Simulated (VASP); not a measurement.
Method: PBE GGA, VASP's PBE PAW potentials (set 64) (plane waves; VASP).

VASP ran on this input.

**INCAR**
```
# general
SYSTEM   =  CdF2
PREC     =  Accurate
ENCUT    =  600   # plane-wave cut-off (eV)
LREAL    =  .FALSE.   # projection in real space or not
LASPH    =  .TRUE.   # aspherical one-centre terms

# electronic loop
EDIFF    =  1E-7   # SCF stop (eV)
NELM     =  100
ALGO     =  Normal
LMAXMIX  =  4   # l cut-off of mixed one-centre charges

# smearing
ISMEAR   =  0
SIGMA    =  0.05

# functional
GGA      =  PE

# ions
ISIF     =  2   # forces and stress, cell fixed

# output
LWAVE    =  .FALSE.
LCHARG   =  .FALSE.
```

File POSCAR:
```
CdF2
1
    0.0000000000     2.7462890794     2.7462890794
    2.7462890794     0.0000000000     2.7462890794
    2.7462890794     2.7462890794    -0.0000000000
Cd F
1 2
Direct
  0.0000000000   1.0000000000   0.0000000000
  0.2682063863   0.2317936137   0.2682063863
  0.7500000000   0.7500000000   0.7500000000
```

KPOINTS:
```
Automatic
0
Gamma
 8 8 8
```

POTCAR, in this order: Cd F (PBE.64 set). Program: vasp_std.

The run wrote:

### OSZICAR
```
       N       E                     dE             d eps       ncg     rms          rms(c)
DAV:   1     0.219803922044E+03    0.21980E+03   -0.17044E+04  3286   0.172E+03
DAV:   2    -0.285035105748E+01   -0.22265E+03   -0.21664E+03  3675   0.403E+02
DAV:   3    -0.126314196900E+02   -0.97811E+01   -0.97627E+01  3537   0.945E+01
DAV:   4    -0.126846815017E+02   -0.53262E-01   -0.53251E-01  3752   0.688E+00
DAV:   5    -0.126848898683E+02   -0.20837E-03   -0.20836E-03  3451   0.380E-01    0.979E+00
DAV:   6    -0.108658035642E+02    0.18191E+01   -0.54985E+00  4180   0.470E+01    0.701E+00
DAV:   7    -0.109094679098E+02   -0.43664E-01   -0.94608E-01  3242   0.104E+01    0.404E+00
DAV:   8    -0.108999359558E+02    0.95320E-02   -0.19162E-01  3483   0.434E+00    0.792E-01
DAV:   9    -0.108890426881E+02    0.10893E-01   -0.49025E-02  3859   0.262E+00    0.105E-01
DAV:  10    -0.108895981736E+02   -0.55549E-03   -0.34496E-03  3286   0.775E-01    0.126E-01
DAV:  11    -0.108896980998E+02   -0.99926E-04   -0.23834E-04  3629   0.194E-01    0.515E-02
DAV:  12    -0.108897285966E+02   -0.30497E-04   -0.10914E-04  3271   0.955E-02    0.178E-02
DAV:  13    -0.108897307406E+02   -0.21440E-05   -0.62385E-06  3719   0.224E-02    0.631E-03
DAV:  14    -0.108897307696E+02   -0.29050E-07   -0.13289E-06  3308   0.169E-02    0.154E-03
DAV:  15    -0.108897307871E+02   -0.17504E-07   -0.85436E-08  2927   0.297E-03
   1 F= -.10889731E+02 E0= -.10889731E+02  d E =-.164370E-11
```

OUTCAR:
```
------------------------ aborting loop because EDIFF is reached ----------------------------------------
  FORCE on cell =-STRESS in cart. coord.  units (eV):
  Direction    XX          YY          ZZ          XY          YZ          ZX
  --------------------------------------------------------------------------------------
  Total       -0.0053390      0.0599827     -0.0053390      0.0000000      0.0000000     -0.1376397
  in kB       -0.2064907      2.3198915     -0.2064907      0.0000000      0.0000000     -5.3233547
  external PRESSURE =       0.6356367 kB  Pullay stress =       0.0000000 kB
  volume of cell :       41.43
      direct lattice vectors                 reciprocal lattice vectors
     0.000000000  2.746289079  2.746289079    -0.182063863  0.182063863  0.182063863
     2.746289079  0.000000000  2.746289079     0.182063863 -0.182063863  0.182063863
     2.746289079  2.746289079  0.000000000     0.182063863  0.182063863 -0.182063863
 POSITION                                       TOTAL-FORCE (eV/Angst)
 -----------------------------------------------------------------------------------
      0.00000      0.00000      0.00000         0.000000      0.208979      0.000000
      1.37314      1.47314      1.37314         0.000000     -0.395627      0.000000
      4.11943      4.11943      4.11943        -0.000000      0.186648     -0.000000
 -----------------------------------------------------------------------------------
    total drift:                                0.000001      0.000139      0.000001
  FREE ENERGIE OF THE ION-ELECTRON SYSTEM (eV)
  ---------------------------------------------------
  free  energy   TOTEN  =       -10.8897307871 eV

  energy  without entropy=      -10.8897307871  energy(sigma->0) =      -10.88973079
```
(Selected blocks of OUTCAR.)

The compound is CdF2 in the fluorite structure. This cell was strained or had an atom moved on purpose.
